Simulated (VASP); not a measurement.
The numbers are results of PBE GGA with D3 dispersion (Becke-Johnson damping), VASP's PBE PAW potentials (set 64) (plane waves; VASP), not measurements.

VASP ran on this input.

INCAR:
```
ALGO=Normal
DIPOL=0.5 0.5 0.5
EDIFF=1E-5
EDIFFG=-0.03
ENCUT=350
GGA=PE
IBRION=2
IDIPOL=3
ISIF=2
ISMEAR=1
IVDW=12
LASPH=.TRUE.
LCHARG=.FALSE.
LDIPOL=.TRUE.
LMAXMIX=6
LREAL=Auto
LWAVE=.TRUE.
NELM=100
NELMIN=4
NSW=70
PREC=Normal
SIGMA=0.1
SYMPREC=1E-4
SYSTEM=WS2 on Pd
```

KPOINTS:
```
kpoints
0
Gamma
 5 5 1
0 0 0
```

**POSCAR**
```
WS2 on Pd
1.0
  5.4559600000   0.0000000000   0.0000000000
 -2.7279800000   4.7250000000   0.0000000000
  0.0000000000   0.0000000000  27.7915980000
Pd W S
16 3 6
Cart
  0.0000000000   0.0000000000   7.5000073859
  0.0000027280   1.5749984250   9.7459020034
  1.3639872720   0.7875015750  11.9917966210
  0.0000000000   0.0000000000  14.2376912386
 -1.3639900000   2.3625000000   7.5000073859
 -1.3639872720   3.9374984250   9.7459020034
 -0.0000027280   3.1500015750  11.9917966210
 -1.3639900000   2.3625000000  14.2376912386
  2.7279800000   0.0000000000   7.5000073859
  2.7279827280   1.5749984250   9.7459020034
  4.0919672720   0.7875015750  11.9917966210
  2.7279800000   0.0000000000  14.2376912386
  1.3639900000   2.3625000000   7.5000073859
  1.3639927280   3.9374984250   9.7459020034
  2.7279772720   3.1500015750  11.9917966210
  1.3639900000   2.3625000000  14.2376912386
  3.1826442427   0.7875015750  18.7146397604
 -2.2733157573   3.9374984250  18.7146397604
  0.4546615147   2.3625000000  18.7146397604
  2.2733184853   2.3625000000  20.2915906141
  2.2733184853   2.3625000000  17.1376889067
 -0.4546642427   0.7875015750  20.2915906141
 -0.4546642427   0.7875015750  17.1376889067
 -0.4546642427   3.9374984250  20.2915906141
 -0.4546642427   3.9374984250  17.1376889067
```

POTCAR, in this order: Pd W S (PBE.64 set). Program: vasp_std.

The resulting files:

**OUTCAR**
```
 ion  position               nearest neighbor table
   1  0.000  0.000  0.270-   9 2.73   9 2.73  13 2.73   5 2.73   5 2.73  13 2.73  14 2.74   2 2.74
                             6 2.74
   2  0.167  0.333  0.351-  10 2.73  10 2.73  14 2.73   6 2.73   6 2.73  14 2.73   3 2.74  13 2.74
                             1 2.74   5 2.74  11 2.74   7 2.74
   3  0.333  0.167  0.431-  11 2.73  11 2.73  15 2.73   7 2.73   7 2.73  15 2.73   2 2.74   4 2.74
                            16 2.74  12 2.74  10 2.74   6 2.74
   4  0.000  0.000  0.512-  12 2.73  12 2.73  16 2.73   8 2.73   8 2.73  16 2.73   3 2.74  15 2.74
                            11 2.74  23 3.04
   5  0.000  0.500  0.270-  13 2.73  13 2.73   1 2.73   1 2.73   9 2.73   9 2.73  10 2.74   6 2.74
                             2 2.74
   6  0.167  0.833  0.351-  14 2.73  14 2.73   2 2.73   2 2.73  10 2.73  10 2.73   7 2.74   9 2.74
                             5 2.74   1 2.74  15 2.74   3 2.74
   7  0.333  0.667  0.431-  15 2.73  15 2.73   3 2.73   3 2.73  11 2.73  11 2.73   6 2.74   8 2.74
                            12 2.74  16 2.74  14 2.74   2 2.74
   8  0.000  0.500  0.512-  16 2.73  16 2.73   4 2.73   4 2.73  12 2.73  12 2.73   7 2.74  11 2.74
                            15 2.74
   9  0.500  0.000  0.270-   1 2.73   1 2.73  13 2.73  13 2.73   5 2.73   5 2.73   6 2.74  10 2.74
                            14 2.74
  10  0.667  0.333  0.351-   2 2.73   2 2.73  14 2.73  14 2.73   6 2.73   6 2.73  11 2.74   5 2.74
                             9 2.74  13 2.74   3 2.74  15 2.74
  11  0.833  0.167  0.431-   3 2.73   3 2.73  15 2.73  15 2.73   7 2.73   7 2.73  10 2.74  12 2.74
                             8 2.74   4 2.74   2 2.74  14 2.74
  12  0.500  0.000  0.512-   4 2.73   4 2.73  16 2.73  16 2.73   8 2.73   8 2.73  11 2.74   7 2.74
                             3 2.74  25 3.04
  13  0.500  0.500  0.270-   5 2.73   5 2.73   9 2.73   9 2.73   1 2.73   1 2.73   2 2.74  14 2.74
                            10 2.74
  14  0.667  0.833  0.351-   6 2.73   6 2.73  10 2.73  10 2.73   2 2.73   2 2.73  15 2.74   1 2.74
                            13 2.74   9 2.74   7 2.74  11 2.74
  15  0.833  0.667  0.431-   7 2.73   7 2.73  11 2.73  11 2.73   3 2.73   3 2.73  14 2.74  16 2.74
                             4 2.74   8 2.74   6 2.74  10 2.74
  16  0.500  0.500  0.512-   8 2.73   8 2.73  12 2.73  12 2.73   4 2.73   4 2.73  15 2.74   3 2.74
                             7 2.74  21 3.04
  17  0.667  0.167  0.673-  22 2.41  23 2.41  20 2.41  21 2.41  24 2.41  25 2.41  19 3.15  18 3.15
                            19 3.15  18 3.15  18 3.15  19 3.15
  18  0.000  0.833  0.673-  24 2.41  25 2.41  20 2.41  21 2.41  22 2.41  23 2.41  19 3.15  17 3.15
                            19 3.15  17 3.15  17 3.15  19 3.15
  19  0.333  0.500  0.673-  22 2.41  23 2.41  24 2.41  25 2.41  20 2.41  21 2.41  18 3.15  17 3.15
                            18 3.15  17 3.15  18 3.15  17 3.15
  20  0.667  0.500  0.730-  17 2.41  18 2.41  19 2.41
  21  0.667  0.500  0.617-  17 2.41  18 2.41  19 2.41  16 3.04
  22  0.000  0.167  0.730-  17 2.41  19 2.41  18 2.41
  23  0.000  0.167  0.617-  17 2.41  19 2.41  18 2.41   4 3.04
  24  0.333  0.833  0.730-  18 2.41  19 2.41  17 2.41
  25  0.333  0.833  0.617-  18 2.41  19 2.41  17 2.41  12 3.04
  LATTYP: Found a hexagonal cell.
 ALAT       =     5.4559600000
 C/A-ratio  =     5.0938053065
 Subroutine PRICEL returns:
 Original cell was already a primitive cell.
 Subroutine GETGRP returns: Found  3 space group operations
The static configuration has the point symmetry C_1 .
 The point group associated with its full space group is C_3 .
The dynamic configuration has the point symmetry C_1 .
 Subroutine INISYM returns: Found  3 space group operations
 Subroutine IBZKPT returns following result:
 Found      5 irreducible k-points:

 Following reciprocal coordinates:
            Coordinates               Weight
  0.000000  0.000000  0.000000      1.000000
  0.200000  0.000000  0.000000      6.000000
  0.400000  0.000000  0.000000      6.000000
  0.200000  0.200000  0.000000      6.000000
  0.400000  0.200000  0.000000      6.000000
   k-points           NKPTS =      5   k-points in BZ     NKDIM =      5   number of bands    NBANDS=    128
   number of dos      NEDOS =    301   number of ions     NIONS =     25
   total plane-waves  NPLWV = 100352
   dimension x,y,z NGX =    28 NGY =   28 NGZ =  128
   dimension x,y,z NGXF=    56 NGYF=   56 NGZF=  256
   ions per type =              16   3   6
   PREC   = normal    normal or accurate (medium, high low for compatibility)
   ISTART =      0    job   : 0-new  1-cont  2-samecut
   ICHARG =      2    charge: 1-file 2-atom 10-const
   ISPIN  =      1    spin polarized calculation?
...
```

### OSZICAR
```
...
DAV:   5    -0.150895334195E+03    0.23277E-01   -0.74557E-02  1536   0.108E+00    0.620E-01
DAV:   6    -0.150894998502E+03    0.33569E-03   -0.17324E-02  1456   0.542E-01    0.580E-01
DAV:   7    -0.150893291177E+03    0.17073E-02   -0.84609E-03  1568   0.342E-01    0.285E-01
DAV:   8    -0.150893850881E+03   -0.55970E-03   -0.59346E-03  1504   0.337E-01    0.359E-01
DAV:   9    -0.150893526052E+03    0.32483E-03   -0.22526E-03  1504   0.202E-01    0.295E-01
DAV:  10    -0.150892817832E+03    0.70822E-03   -0.19215E-03  1568   0.178E-01    0.987E-02
DAV:  11    -0.150892822502E+03   -0.46704E-05   -0.75761E-04  1576   0.908E-02    0.609E-02
DAV:  12    -0.150892812877E+03    0.96256E-05   -0.12850E-04  1392   0.527E-02    0.409E-02
DAV:  13    -0.150892812190E+03    0.68619E-06   -0.10535E-05   792   0.115E-02
  20 F= -.16367539E+03 E0= -.16366783E+03  d E =-.423055E-01
       N       E                     dE             d eps       ncg     rms          rms(c)
DAV:   1    -0.150585387048E+03    0.30743E+00   -0.19160E+02  1280   0.321E+01    0.318E+00
DAV:   2    -0.152230340306E+03   -0.16450E+01   -0.77532E+00  1496   0.106E+01    0.108E+01
DAV:   3    -0.151111221366E+03    0.11191E+01   -0.51216E+00  1528   0.118E+01    0.585E+00
DAV:   4    -0.150972168480E+03    0.13905E+00   -0.20792E+00  1528   0.627E+00    0.450E+00
DAV:   5    -0.150858927237E+03    0.11324E+00   -0.36991E-01  1504   0.296E+00    0.220E+00
DAV:   6    -0.150858615770E+03    0.31147E-03   -0.18282E-01  1528   0.179E+00    0.229E+00
DAV:   7    -0.150836308662E+03    0.22307E-01   -0.24066E-01  1624   0.162E+00    0.123E+00
DAV:   8    -0.150830143880E+03    0.61648E-02   -0.75166E-02  1528   0.117E+00    0.880E-01
DAV:   9    -0.150827890229E+03    0.22537E-02   -0.30361E-02  1496   0.727E-01    0.702E-01
DAV:  10    -0.150825963200E+03    0.19270E-02   -0.10079E-02  1560   0.463E-01    0.472E-01
DAV:  11    -0.150824446145E+03    0.15171E-02   -0.96959E-03  1568   0.384E-01    0.191E-01
DAV:  12    -0.150824958691E+03   -0.51255E-03   -0.29969E-03  1624   0.207E-01    0.276E-01
DAV:  13    -0.150824401788E+03    0.55690E-03   -0.10720E-03  1464   0.147E-01    0.165E-01
DAV:  14    -0.150824327129E+03    0.74659E-04   -0.16813E-04  1520   0.483E-02    0.121E-01
DAV:  15    -0.150824336419E+03   -0.92903E-05   -0.48987E-05   976   0.340E-02
  21 F= -.16368638E+03 E0= -.16367708E+03  d E =-.533034E-01
       N       E                     dE             d eps       ncg     rms          rms(c)
DAV:   1    -0.150832544777E+03   -0.82176E-02   -0.37210E+01  1280   0.141E+01    0.121E+00
DAV:   2    -0.151001488283E+03   -0.16894E+00   -0.10297E+00  1480   0.350E+00    0.378E+00
DAV:   3    -0.150933777223E+03    0.67711E-01   -0.12968E+00  1544   0.401E+00    0.275E+00
DAV:   4    -0.150914259950E+03    0.19517E-01   -0.63710E-01  1576   0.263E+00    0.216E+00
DAV:   5    -0.150879398217E+03    0.34862E-01   -0.84535E-02  1512   0.126E+00    0.688E-01
DAV:   6    -0.150881964381E+03   -0.25662E-02   -0.14381E-02  1552   0.510E-01    0.833E-01
DAV:   7    -0.150878719334E+03    0.32450E-02   -0.16739E-02  1464   0.547E-01    0.500E-01
DAV:   8    -0.150879459239E+03   -0.73991E-03   -0.31307E-02  1960   0.734E-01    0.524E-01
DAV:   9    -0.150876811998E+03    0.26472E-02   -0.10227E-02  1600   0.429E-01    0.159E-01
DAV:  10    -0.150876812130E+03   -0.13179E-06   -0.15372E-03  1640   0.158E-01    0.956E-02
DAV:  11    -0.150876838431E+03   -0.26300E-04   -0.32131E-04  1392   0.718E-02    0.657E-02
DAV:  12    -0.150876836670E+03    0.17602E-05   -0.36506E-04  1456   0.870E-02    0.601E-02
DAV:  13    -0.150876804905E+03    0.31765E-04   -0.13759E-04  1320   0.539E-02    0.244E-02
DAV:  14    -0.150876807681E+03   -0.27760E-05   -0.14911E-05   744   0.191E-02
  22 F= -.16370349E+03 E0= -.16369509E+03  d E =-.704069E-01
       N       E                     dE             d eps       ncg     rms          rms(c)
DAV:   1    -0.150848182574E+03    0.28622E-01   -0.23152E+01  1280   0.112E+01    0.103E+00
DAV:   2    -0.150937822017E+03   -0.89639E-01   -0.59911E-01  1440   0.264E+00    0.286E+00
DAV:   3    -0.150953130487E+03   -0.15308E-01   -0.90939E-01  1512   0.354E+00    0.304E+00
DAV:   4    -0.150898259277E+03    0.54871E-01   -0.55691E-01  1624   0.267E+00    0.173E+00
DAV:   5    -0.150879340121E+03    0.18919E-01   -0.77385E-02  1600   0.104E+00    0.641E-01
DAV:   6    -0.150879744225E+03   -0.40410E-03   -0.19595E-02  1504   0.600E-01    0.628E-01
DAV:   7    -0.150878354664E+03    0.13896E-02   -0.70375E-03  1536   0.372E-01    0.346E-01
DAV:   8    -0.150879447025E+03   -0.10924E-02   -0.10980E-02  1512   0.522E-01    0.425E-01
DAV:   9    -0.150878056203E+03    0.13908E-02   -0.33682E-03  1512   0.308E-01    0.227E-01
DAV:  10    -0.150877844766E+03    0.21144E-03   -0.11805E-03  1504   0.124E-01    0.137E-01
DAV:  11    -0.150877769982E+03    0.74783E-04   -0.96090E-04  1520   0.120E-01    0.679E-02
DAV:  12    -0.150877766561E+03    0.34212E-05   -0.20367E-04  1368   0.624E-02    0.329E-02
DAV:  13    -0.150877766903E+03   -0.34223E-06   -0.33457E-05   824   0.243E-02
  23 F= -.16372761E+03 E0= -.16371882E+03  d E =-.241237E-01
       N       E                     dE             d eps       ncg     rms          rms(c)
DAV:   1    -0.150868783329E+03    0.89832E-02   -0.24564E+00  1280   0.366E+00    0.341E-01
DAV:   2    -0.150879774511E+03   -0.10991E-01   -0.69721E-02  1448   0.914E-01    0.995E-01
DAV:   3    -0.150877796168E+03    0.19783E-02   -0.10923E-01  1520   0.115E+00    0.891E-01
DAV:   4    -0.150874023804E+03    0.37724E-02   -0.43700E-02  1600   0.796E-01    0.564E-01
DAV:   5    -0.150871919346E+03    0.21045E-02   -0.78944E-03  1584   0.339E-01    0.189E-01
DAV:   6    -0.150872179918E+03   -0.26057E-03   -0.19515E-03  1512   0.193E-01    0.226E-01
DAV:   7    -0.150871994997E+03    0.18492E-03   -0.15139E-03  1448   0.163E-01    0.112E-01
DAV:   8    -0.150871952930E+03    0.42066E-04   -0.89085E-04  1552   0.155E-01    0.676E-02
DAV:   9    -0.150871933045E+03    0.19885E-04   -0.26850E-04  1464   0.813E-02    0.435E-02
DAV:  10    -0.150871922320E+03    0.10725E-04   -0.52557E-05   896   0.351E-02    0.306E-02
DAV:  11    -0.150871922342E+03   -0.21584E-07   -0.12904E-05   848   0.200E-02
  24 F= -.16372938E+03 E0= -.16372047E+03  d E =-.258920E-01
       N       E                     dE             d eps       ncg     rms          rms(c)
DAV:   1    -0.150871184947E+03    0.73737E-03   -0.22627E-02  1296   0.352E-01    0.425E-02
DAV:   2    -0.150873651697E+03   -0.24667E-02   -0.11152E-02  1808   0.360E-01    0.539E-01
DAV:   3    -0.150871050693E+03    0.26010E-02   -0.92006E-03  1808   0.316E-01    0.527E-02
DAV:   4    -0.150871203425E+03   -0.15273E-03   -0.30279E-04  1456   0.704E-02    0.617E-02
DAV:   5    -0.150871207652E+03   -0.42267E-05   -0.11225E-04  1096   0.467E-02    0.220E-02
DAV:   6    -0.150871212733E+03   -0.50814E-05   -0.44548E-05   808   0.294E-02
  25 F= -.16372940E+03 E0= -.16372048E+03  d E =-.259142E-01
       N       E                     dE             d eps       ncg     rms          rms(c)
DAV:   1    -0.150872362002E+03   -0.11544E-02   -0.36905E-01  1280   0.143E+00    0.134E-01
DAV:   2    -0.150876152060E+03   -0.37901E-02   -0.20039E-02  1496   0.487E-01    0.630E-01
DAV:   3    -0.150872739774E+03    0.34123E-02   -0.14817E-02  1528   0.447E-01    0.910E-02
DAV:   4    -0.150873157915E+03   -0.41814E-03   -0.22511E-03  1440   0.183E-01    0.208E-01
DAV:   5    -0.150872984167E+03    0.17375E-03   -0.73950E-04  1440   0.128E-01    0.135E-01
DAV:   6    -0.150872943894E+03    0.40273E-04   -0.17958E-04  1392   0.580E-02    0.114E-01
DAV:   7    -0.150872870438E+03    0.73457E-04   -0.52284E-04  1536   0.851E-02    0.324E-02
DAV:   8    -0.150872884914E+03   -0.14476E-04   -0.87356E-05  1200   0.430E-02    0.224E-02
DAV:   9    -0.150872884817E+03    0.97258E-07   -0.19281E-05   776   0.184E-02
  26 F= -.16373041E+03 E0= -.16372149E+03  d E =-.100681E-02
```

File OUTCAR:
```
------------------------ aborting loop because EDIFF is reached ----------------------------------------
 Edisp (eV)  -12.85752
  FORCE on cell =-STRESS in cart. coord.  units (eV):
  Direction    XX          YY          ZZ          XY          YZ          ZX
  --------------------------------------------------------------------------------------
  Total      -4.72670    -4.72670    -2.54747     0.00000     0.00000     0.00000
  in kB     -10.57018   -10.57018    -5.69684     0.00001     0.00000     0.00000
  external pressure =       -8.95 kB  Pullay stress =        0.00 kB
  volume of cell :      716.45
      direct lattice vectors                 reciprocal lattice vectors
     5.455960000  0.000000000  0.000000000     0.183285801  0.105820106  0.000000000
    -2.727980000  4.725000000  0.000000000     0.000000000  0.211640212  0.000000000
     0.000000000  0.000000000 27.791598000     0.000000000  0.000000000  0.035982098
 POSITION                                       TOTAL-FORCE (eV/Angst)
 -----------------------------------------------------------------------------------
      2.72830      4.72425      7.62006        -0.001112      0.001544     -0.010370
      0.00037      1.57280      9.92285        -0.007190     -0.005069      0.011088
      1.36399      0.78750     12.19431        -0.000000      0.000000      0.002435
      5.43346      0.03722     14.50398         0.005560     -0.006498     -0.002479
     -1.36399      2.36250      7.63113        -0.000000      0.000000     -0.023708
     -1.36227      3.93892      9.92285         0.007985     -0.003693      0.011088
      0.01105      3.13599     12.19701        -0.006058      0.007995      0.018839
     -1.36399      2.36250     14.48456        -0.000000      0.000000     -0.014661
      2.72847      0.00066      7.62006        -0.000781     -0.001735     -0.010370
      2.72589      1.57578      9.92285        -0.000795      0.008761      0.011088
      4.07431      0.78494     12.19701         0.009952      0.001249      0.018839
     -0.02098      4.68691     14.50398         0.002848      0.008065     -0.002479
      1.36318      2.36260      7.62006         0.001893      0.000191     -0.010370
      1.36399      3.93750      9.91891        -0.000000      0.000000      0.028611
      2.73458      3.16657     12.19701        -0.003895     -0.009243      0.018839
      1.40747      2.36337     14.50398        -0.008408     -0.001566     -0.002479
      3.18340      0.78831     18.38013        -0.005548     -0.001632     -0.016506
      3.18297      3.93644     18.38013         0.001360      0.005620     -0.016506
      0.45358      2.36275     18.38013         0.004187     -0.003988     -0.016506
      2.27142      2.36263     19.95522         0.003282     -0.001568      0.004276
      2.26755      2.36271     16.78890        -0.016115     -0.001627     -0.002407
      5.00214      0.78580     19.95522        -0.000283      0.003626      0.004276
      5.00400      0.78240     16.78890         0.009466     -0.013142     -0.002407
     -0.45361      3.93908     19.95522        -0.002999     -0.002058      0.004276
     -0.45160      3.94239     16.78890         0.006649      0.014769     -0.002407
 -----------------------------------------------------------------------------------
    total drift:                                0.000027      0.000024     -0.005257
  FREE ENERGIE OF THE ION-ELECTRON SYSTEM (eV)
  ---------------------------------------------------
  free  energy   TOTEN  =      -163.7304077845 eV

  energy  without entropy=     -163.7036426632  energy(sigma->0) =     -163.72148608

 reached required accuracy - stopping structural energy minimisation
```
(Selected blocks of OUTCAR.)

CONTCAR:
```
WS2 on Pd
   1.00000000000000
     5.4559600000000001    0.0000000000000000    0.0000000000000000
    -2.7279800000000001    4.7249999999999996    0.0000000000000000
     0.0000000000000000    0.0000000000000000   27.7915980000000005
  Pd              W               S
    16     3     6
Direct
     0.9999791021350510    0.9998402150304734    0.2741858333368708
     0.1665025873432864    0.3328678756213053    0.3570448286962434
     0.3333330000000032    0.1666669999999968    0.4387768034797274
     0.9998148834389982    0.0078764345140075    0.5218834971291880
     0.0000000000000000    0.5000000000000000    0.2745841448626624
     0.1671321243786947    0.8336337117219907    0.3570448286962434
     0.3338758654236034    0.6637024303994976    0.4388740542289795
     0.0000000000000000    0.5000000000000000    0.5211849034352735
     0.5001597849695265    0.0001388871045775    0.2741858333368708
     0.6663662882780093    0.3334974126567135    0.3570448286962434
     0.8298255649759037    0.1661241345763965    0.4388740542289795
     0.4921235654859923    0.9919384489249906    0.5218834971291880
     0.4998611128954225    0.5000208978649489    0.2741858333368708
     0.6666669999999968    0.8333330000000032    0.3569031605655140
     0.8362975696005024    0.6701744350240963    0.4388740542289795
     0.5080615510750094    0.5001851165610021    0.5218834971291880
     0.6668918374230626    0.1668382198240713    0.6613556805203280
     0.9999463824010091    0.8331081625769374    0.6613556805203280
     0.3331617801759288    0.5000536175989909    0.6613556805203280
     0.6663325082906354    0.5000266310006179    0.7180307586053170
     0.6656307603543237    0.5000434036092214    0.6040996767020104
     0.9999733689993821    0.1663058772900174    0.7180307586053170
     0.9999565963907786    0.1655873567451025    0.6040996767020104
     0.3336941227099827    0.8336674917093646    0.7180307586053170
     0.3344126432548975    0.8343692396456763    0.6040996767020104
```

The cell is a stack of two materials on one in-plane lattice. The Pd slab is strained to fit the WS2 layer, and the cell was held fixed while the atoms relaxed, so the energy and stress are those of a strained slab, not of Pd at its own lattice constant.
